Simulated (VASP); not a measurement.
# Ca3Mg13O16 (P1) in VASP: single point with PBEsol

Aim: the single point of Ca3Mg13O16 with PBEsol.

Everything below comes from runs of VASP 6.6.1. Logs are shortened: lines on timing, memory, paths and dates and some standing lists are left out, and cuts for length are marked.

**1. The cell of the first run**

The typed cell holds 64 atoms: a = 8.677 Å, b = 8.677 Å, c = 8.677 Å, α = 90.00°, β = 90.00°, γ = 90.00°.

**2. Single point, PBEsol**

Contents of INCAR:

```
PREC     = Accurate       # precision mode
ENCUT    = 520            # plane-wave cutoff, eV
EDIFF    = 1E-7           # SCF threshold, eV
ISMEAR   = -1             # smearing method
SIGMA    = 0.05           # smearing width, eV
LREAL    = Auto         
LASPH    = T              # aspherical terms in the spheres
NELM     = 80             # most SCF steps
ALGO     = Normal         # electronic algorithm
ISIF     = 2              # what is computed and relaxed
LWAVE    = F              # write WAVECAR
LCHARG   = F              # write CHGCAR
GGA      = PS             # functional
ISYM     = 0            
NBANDS   = 190            # bands
```

Contents of KPOINTS:

```
Automatic mesh
0
Gamma
  1 1 1
  0.25 0.25 0.25
```

Contents of POSCAR:

```
Ca3Mg13O16
1.0
    8.6768633128      0.0000000000      0.0000000000
    0.0000000000      8.6768633128      0.0000000000
    0.0000000000      0.0000000000      8.6768633128
O Mg Ca
32 26 6
Direct
    0.2501160000      0.9896600000      0.0000440000
    0.2499990000      0.9999270000      0.5004780000
    0.2500390000      0.5127050000      0.0000870000
    0.2501440000      0.5002310000      0.5002940000
    0.7500850000      0.0009470000      0.9994510000
    0.7500740000      0.0107010000      0.4994230000
    0.7502660000      0.5026230000      0.9995480000
    0.7501840000      0.4870970000      0.4994800000
    0.9894230000      0.2507310000      0.9944370000
    0.0005710000      0.2498410000      0.5044660000
    0.9996420000      0.7506190000      0.9877720000
    0.0113290000      0.7494030000      0.5120800000
    0.5122740000      0.2515770000      0.9875010000
    0.4998390000      0.2505370000      0.5118680000
    0.4993830000      0.7512580000      0.9953530000
    0.4887530000      0.7503950000      0.5051210000
    0.0032100000      0.0096460000      0.2498290000
    0.0030530000      0.0014430000      0.7496700000
    0.0136800000      0.4893170000      0.2498970000
    0.0135090000      0.4983160000      0.7497530000
    0.4971720000      0.9912060000      0.2499190000
    0.4971280000      0.9993950000      0.7500220000
    0.4871260000      0.5116990000      0.2498570000
    0.4867860000      0.5028920000      0.7500280000
    0.2409590000      0.2469200000      0.2624590000
    0.2491070000      0.2470900000      0.7393480000
    0.2593140000      0.7532990000      0.2507630000
    0.2512020000      0.7533880000      0.7502630000
    0.7613830000      0.2374060000      0.2490760000
    0.7523300000      0.2372820000      0.7492800000
    0.7390000000      0.7638730000      0.2377890000
    0.7476430000      0.7642040000      0.7602800000
    0.9981120000      0.0005450000      0.9961890000
    0.0036710000      0.0059720000      0.5031530000
    0.0033260000      0.5008040000      0.9954800000
    0.0095470000      0.4938460000      0.5037280000
    0.5019160000      0.9949990000      0.9965390000
    0.4963410000      0.0004770000      0.5034960000
    0.4967390000      0.5076910000      0.9959840000
    0.4904640000      0.5006160000      0.5041500000
    0.2480140000      0.2489440000      0.5026060000
    0.2524620000      0.7517000000      0.9965020000
    0.2517700000      0.7516170000      0.5034220000
    0.7525380000      0.2442450000      0.9957340000
    0.7532960000      0.2457520000      0.5037580000
    0.7471690000      0.7566240000      0.9968240000
    0.2504220000      0.9977710000      0.2530850000
    0.2501230000      0.9983620000      0.7474860000
    0.2504680000      0.5043630000      0.2530950000
    0.2501240000      0.5037160000      0.7475180000
    0.7504440000      0.0024480000      0.2468160000
    0.7500860000      0.0020790000      0.7521630000
    0.0010700000      0.2474710000      0.2534310000
    0.0010970000      0.2466830000      0.7476760000
    0.0068920000      0.7543050000      0.7515000000
    0.4994630000      0.2464890000      0.7481080000
    0.4952810000      0.7534120000      0.2465480000
    0.4938580000      0.7542380000      0.7519100000
    0.2486220000      0.2506110000      0.9985880000
    0.7478990000      0.7538930000      0.5017690000
    0.7505260000      0.4981650000      0.2480590000
    0.7500840000      0.4987180000      0.7510010000
    0.0035960000      0.7519930000      0.2477550000
    0.5007840000      0.2489280000      0.2519730000
```

Potentials or basis: VASP PAW PBE potentials, release 64 (O, Mg, Ca_sv).

On the command line:

```bash
> cat potpaw_PBE.64/O/POTCAR potpaw_PBE.64/Mg/POTCAR potpaw_PBE.64/Ca_sv/POTCAR > POTCAR
> mpirun -np 1 vasp_std > vasp.out
```

OUTCAR:

```text
PREC = Accurate
   ENCUT = 520
   EDIFF = 1E-7
   ISMEAR = -1
   LREAL = Auto
   LASPH = T
   NELM = 80
   ISIF = 2
   GGA = PS
   ISYM = 0

 ion  position               nearest neighbor table
   1  0.250  0.990  0.000-  42 2.07  37 2.19  33 2.19  48 2.19  47 2.20  59 2.26
   2  0.250  1.000  0.500-  38 2.14  34 2.14  48 2.14  47 2.15  43 2.15  41 2.16
   3  0.250  0.513  0.000-  42 2.07  39 2.14  35 2.14  50 2.19  49 2.20  59 2.27
   4  0.250  0.500  0.500-  40 2.09  36 2.09  49 2.15  50 2.15  41 2.18  43 2.18
   5  0.750  0.001  0.999-  44 2.11  46 2.12  52 2.15  51 2.15  33 2.15  37 2.15
   6  0.750  0.011  0.499-  45 2.04  51 2.19  52 2.19  34 2.20  38 2.20  60 2.23
[... 73 lines left out ...]
                            41 3.05  48 3.05  45 3.06  40 3.06  37 3.07  44 3.07  59 3.08  62 3.09
  57  0.495  0.753  0.247-  27 2.05  21 2.06  23 2.10  31 2.12  15 2.18  16 2.24  47 3.00  37 3.02
                            42 3.02  49 3.03  39 3.05  43 3.07  46 3.08  38 3.09  51 3.09  60 3.12
  58  0.494  0.754  0.752-  28 2.11  15 2.11  22 2.13  16 2.14  24 2.18  32 2.20  37 2.98  42 2.98
                            48 2.99  43 3.01  39 3.01  50 3.03  38 3.04  46 3.06  40 3.08  52 3.09
  59  0.249  0.251  0.999-   9 2.25  26 2.25   1 2.26   3 2.27  13 2.29  25 2.29  35 3.04  54 3.06
                            33 3.07  56 3.08  53 3.08  48 3.09  50 3.09  39 3.10  64 3.10  47 3.11
  60  0.748  0.754  0.502-   6 2.23  32 2.24  16 2.25  12 2.29  31 2.29   8 2.32  38 3.06  52 3.06
                            51 3.09  58 3.09  62 3.10  57 3.12  34 3.12  55 3.12  61 3.13  63 3.13
  61  0.751  0.498  0.248-   7 2.16   8 2.18  29 2.26  19 2.28  23 2.29  31 2.31  64 3.06  53 3.08
                            35 3.10  39 3.10  44 3.11  63 3.11  45 3.12  60 3.13  46 3.13  57 3.13
  62  0.750  0.499  0.751-   7 2.16   8 2.18  30 2.27  24 2.28  20 2.29  32 2.31  35 3.05  39 3.06
                            44 3.06  45 3.07  56 3.09  54 3.09  46 3.09  60 3.10  40 3.11  36 3.11
  63  0.004  0.752  0.248-  27 2.22  17 2.24  11 2.26  19 2.28  12 2.29  31 2.30  47 3.02  49 3.03
                            42 3.07  33 3.07  35 3.09  51 3.09  43 3.09  61 3.11  46 3.11  34 3.13
  64  0.501  0.249  0.252-  21 2.24  14 2.26  25 2.26  29 2.26  23 2.28  13 2.30  51 3.04  61 3.06
                            38 3.07  47 3.08  41 3.09  40 3.09  45 3.09  59 3.10  49 3.10  44 3.12

IMPORTANT INFORMATION: All symmetrisations will be switched off!
NOSYMM: (Re-)initialisation of all symmetry stuff for point group C_1.

----------------------------------------------------------------------------------------

                                     Primitive cell

  volume of cell :     653.2633

  direct lattice vectors                    reciprocal lattice vectors
     8.676863313  0.000000000  0.000000000     0.115249021  0.000000000  0.000000000
     0.000000000  8.676863313  0.000000000     0.000000000  0.115249021  0.000000000
     0.000000000  0.000000000  8.676863313     0.000000000  0.000000000  0.115249021

  length of vectors
     8.676863313  8.676863313  8.676863313     0.115249021  0.115249021  0.115249021

  position of ions in fractional coordinates (direct lattice)
     0.250116000  0.989660000  0.000044000
     0.249999000  0.999927000  0.500478000
     0.250039000  0.512705000  0.000087000
     0.250144000  0.500231000  0.500294000
     0.750085000  0.000947000  0.999451000
     0.750074000  0.010701000  0.499423000
[... 56 lines left out ...]
     0.003596000  0.751993000  0.247755000
     0.500784000  0.248928000  0.251973000

  ion indices of the primitive-cell ions
   primitive index   ion index
                 1           1
                 2           2
                 3           3
                 4           4
                 5           5
                 6           6
[... 56 lines left out ...]
                63          63
                64          64

----------------------------------------------------------------------------------------

 KPOINTS: Automatic mesh

Automatic generation of k-mesh.
 Grid dimensions read from file:
 generate k-points for:    1    1    1

 Generating k-lattice:

  Cartesian coordinates                     Fractional coordinates (reciprocal lattice)
     0.115249021  0.000000000  0.000000000     1.000000000  0.000000000  0.000000000
     0.000000000  0.115249021  0.000000000     0.000000000  1.000000000  0.000000000
     0.000000000  0.000000000  0.115249021     0.000000000  0.000000000  1.000000000

  Length of vectors
     0.115249021  0.115249021  0.115249021

  Shift w.r.t. Gamma in fractional coordinates (k-lattice)
     0.250000000  0.250000000  0.250000000

 Subroutine IBZKPT returns following result:
 ===========================================

 Found      4 irreducible k-points:

 Following reciprocal coordinates:
            Coordinates               Weight
  0.250000  0.250000  0.250000      2.000000
 -0.250000  0.250000  0.250000      2.000000
 -0.250000 -0.250000  0.250000      2.000000
  0.250000 -0.250000  0.250000      2.000000
   k-points           NKPTS =      4   k-points in BZ     NKDIM =      4   number of bands    NBANDS=    190
   number of dos      NEDOS =    301   number of ions     NIONS =     64
   total plane-waves  NPLWV = 343000
   dimension x,y,z NGX =    70 NGY =   70 NGZ =   70
   dimension x,y,z NGXF=   140 NGYF=  140 NGZF=  140
   ions per type =              32  26   6
   NGX,Y,Z   is equivalent  to a cutoff of  13.41, 13.41, 13.41 a.u.
   NGXF,Y,Z  is equivalent  to a cutoff of  26.82, 26.82, 26.82 a.u.
 SYSTEM =  unknown system
   PREC   = accura    normal or accurate (medium, high low for compatibility)
   ISTART =      0    job   : 0-new  1-cont  2-samecut
   ICHARG =      2    charge: 1-file 2-atom 10-const
   ISPIN  =      1    spin polarized calculation?
   LNONCOLLINEAR =      F non collinear calculations
   LSORBIT =      F    spin-orbit coupling
   LASPH  =      T    aspherical Exc in radial PAW
   ENCUT  =  520.0 eV  38.22 Ry    6.18 a.u.  16.13 16.13 16.13*2*pi/ulx,y,z
   NELM   =     80;   NELMIN=  2; NELMDL= -5     # of ELM steps
   EDIFF  = 0.1E-06   stopping-criterion for ELM
   LREAL  =      T    real-space projection
   EDIFFG = 0.1E-05   stopping-criterion for IOM
   NSW    =      0    number of steps for IOM
   IBRION =     -1    ionic relax: 0-MD 1-quasi-New 2-CG
   NFREE  =      0    steps in history (QN), initial steepest desc. (CG)
   ISIF   =      2    stress and relaxation
   ISYM   =      0    0-nonsym 1-usesym 2-fastsym
   POTIM  = 0.5000    time-step for ionic-motion
   TEBEG  =    0.0;   TEEND  =   0.0 temperature during run
   PSTRESS=    0.0 pullay stress
   NELECT =     304.0000    total number of electrons
   NUPDOWN=      -1.0000    fix difference up-down
   EMIN   =  10.00;   EMAX   =-10.00  energy-range for DOS
   EFERMI =   0.00;   METHOD = LEGACY
   ISMEAR =    -1;   SIGMA  =   0.05  broadening in eV -4-tet -1-fermi 0-gaus
   EFERMI_NEDOS =   21; number of points for ismear=-14 and -15
   IALGO  =     38    algorithm
   IMIX   =      4    mixing-type and parameters
     AMIX     =   0.40;   BMIX     =  1.00
     AMIX_MAG =   1.60;   BMIX_MAG =  1.00
  volume/ion in A,a.u.               =      10.21        68.88
  Fermi-wavevector in a.u.,A,eV,Ry     =   1.268635  2.397372 21.897681  1.609434
  Thomas-Fermi vector in A             =   2.401719
   LORBIT       =      0    0 simple, 1 ext, 2 COOP (PROOUT), +10 PAW based schemes
   GGA     = PS    functional components
   LHFCALC =     F    Hartree Fock is set to
   AEXX    =    0.0000 exact exchange contribution
   IVDW    =     0    specifies the selected vdW correction
   LEPSILON=     F    determine dielectric tensor
   LRPA    =     F    only Hartree local field effects (RPA)
 non-spin polarized calculation
  energy-cutoff  :      520.00
  volume of cell :      653.26
 maximum number of plane-waves:     17617
 NGX is ok and might be reduce to    70
   NGX = 33   NGY = 33   NGZ = 33

 number of electron     303.9999960 magnetization

 Free energy of the ion-electron system (eV)
  ---------------------------------------------------
  ext. energy  EPLUGINS =         0.00000000
  ---------------------------------------------------
  free energy    TOTEN  =      -401.65380544 eV

  energy without entropy =     -401.65380544  energy(sigma->0) =     -401.65380544

 E-fermi :   3.9645     XC(G=0): -11.1707

 val. band max:        2.7196978627   @ k =   0.2500   0.2500   0.2500
 cond. band min:       7.9899286070   @ k =  -0.2500   0.2500   0.2500
 fundamental gap:      5.2702307443
 Fermi energy:         3.9645141500

 k-point     1 :       0.2500    0.2500    0.2500
  band No.  band energies     occupation
      1     -33.8299      2.00000
      2     -33.7923      2.00000
      3     -33.7503      2.00000
      4     -33.7415      2.00000
      5     -33.5402      2.00000
      6     -33.4911      2.00000
[... 657 lines left out ...]
    163       9.8404      0.00000
    164       9.9906      0.00000
 [bands above 164 left out]

------------------------ aborting loop because EDIFF is reached ----------------------------------------

  FORCE on cell =-STRESS in cart. coord.  units (eV):
  Direction    XX          YY          ZZ          XY          YZ          ZX
  --------------------------------------------------------------------------------------
  -------------------------------------------------------------------------------------
  Total       -1.7634492     -1.6954813      1.7294152     -1.1270689     -0.0207415     -0.0329803
  in kB       -4.3249917     -4.1582952      4.2415207     -2.7642210     -0.0508700     -0.0808866
  external PRESSURE =      -1.4139221 kB  Pullay stress =       0.0000000 kB

 VOLUME and BASIS-vectors are now :
 -----------------------------------------------------------------------------
  energy-cutoff  :      520.00
  volume of cell :      653.26
      direct lattice vectors                 reciprocal lattice vectors
     8.676863313  0.000000000  0.000000000     0.115249021  0.000000000  0.000000000
     0.000000000  8.676863313  0.000000000     0.000000000  0.115249021  0.000000000
     0.000000000  0.000000000  8.676863313     0.000000000  0.000000000  0.115249021

 POSITION                                       TOTAL-FORCE (eV/Angst)
 -----------------------------------------------------------------------------------
      2.17022      8.58714      0.00038        -0.002839     -0.042812      0.001898
      2.16921      8.67623      4.34258         0.001658      0.000356     -0.004480
      2.16955      4.44867      0.00075         0.000987      0.043959      0.004624
      2.17047      4.34044      4.34098        -0.001706      0.000710     -0.001366
      6.50839      0.00822      8.67210        -0.001397     -0.001699      0.003245
      6.50829      0.09285      4.33343         0.003455      0.046176     -0.001721
[... 56 lines left out ...]
      0.03120      6.52494      2.14974        -0.009194     -0.004412      0.003923
      4.34523      2.15991      2.18634         0.000183      0.007041     -0.004048
 -----------------------------------------------------------------------------------
    total drift:                               -0.001269      0.013679     -0.003450

  FREE ENERGIE OF THE ION-ELECTRON SYSTEM (eV)
  ---------------------------------------------------
  free  energy   TOTEN  =      -401.6538054438 eV

  energy  without entropy=     -401.6538054437  energy(sigma->0) =     -401.65380544
```

Wall time 33 min (1 thread of Intel Xeon Platinum 8375C at 2.90GHz (Ice Lake), shared host); peak memory 0.89 GiB.

Results:

* Free energy: -401.6538 eV
* Pressure: -0.1 GPa
* Largest force: 0.083 eV/Å
* Band gap on the k mesh: 5.27 eV

Forces in eV/Å, atoms in the order of the input:
```
O   -0.003 -0.043  0.002
O    0.002  0.000 -0.004
O    0.001  0.044  0.005
O   -0.002  0.001 -0.001
O   -0.001 -0.002  0.003
O    0.003  0.046 -0.002
O    0.000  0.002  0.000
O   -0.001 -0.047 -0.002
O   -0.048  0.000 -0.001
O    0.000  0.003  0.002
O   -0.003 -0.004 -0.044
O    0.043  0.001  0.044
O    0.041  0.003 -0.042
O    0.002  0.003  0.044
O    0.002  0.000 -0.003
O   -0.044 -0.005  0.001
O   -0.001  0.048  0.002
O    0.002  0.006  0.001
O    0.045 -0.043 -0.001
O    0.041  0.000  0.001
O    0.002 -0.049 -0.002
O   -0.002  0.000  0.000
O   -0.041  0.044 -0.001
O   -0.038  0.000  0.000
O   -0.050  0.004  0.042
O   -0.002 -0.002 -0.049
O    0.056 -0.005  0.003
O   -0.001 -0.004  0.000
O    0.050 -0.050  0.001
O   -0.005 -0.046  0.000
O   -0.051  0.045 -0.049
O    0.007  0.045  0.053
Mg  -0.004  0.001 -0.007
Mg   0.006  0.006  0.006
Mg   0.004  0.003 -0.004
Mg   0.007 -0.007  0.004
Mg   0.006 -0.007 -0.004
Mg  -0.007  0.001  0.005
Mg  -0.005  0.006 -0.003
Mg  -0.005  0.001  0.003
Mg  -0.003  0.000  0.005
Mg   0.002 -0.002 -0.006
Mg   0.001  0.000  0.004
Mg   0.000 -0.006 -0.005
Mg   0.001 -0.001  0.005
Mg  -0.002  0.006 -0.003
Mg   0.000 -0.005  0.003
Mg  -0.002 -0.004 -0.002
Mg   0.001  0.003  0.001
Mg   0.000  0.007 -0.003
Mg   0.000  0.003 -0.003
Mg   0.001  0.005  0.004
Mg   0.000 -0.001  0.004
Mg   0.000 -0.003 -0.002
Mg   0.005  0.003  0.000
Mg   0.001 -0.001 -0.002
Mg  -0.005 -0.002 -0.002
Mg  -0.007  0.001  0.003
Ca   0.005  0.002  0.005
Ca   0.007 -0.013 -0.008
Ca  -0.002  0.006  0.004
Ca   0.000  0.003 -0.004
Ca  -0.009 -0.004  0.004
Ca   0.000  0.007 -0.004
```

Levels at points of the mesh, in eV from the valence-band top:
| k point | band 150 | band 151 | band 152 | band 153 | band 154 | band 155 |
| --- | --- | --- | --- | --- | --- | --- |
| (0.25, 0.25, 0.25) | -0.21 | -0.01 | 0.00 | 5.27 | 5.96 | 6.13 |

Caveat: the k points lie up to 0.72 Å⁻¹ apart; the PAW data sets were made with another functional, which shifts forces and pressure a little; a shifted mesh leaves out Γ, where band edges can lie.
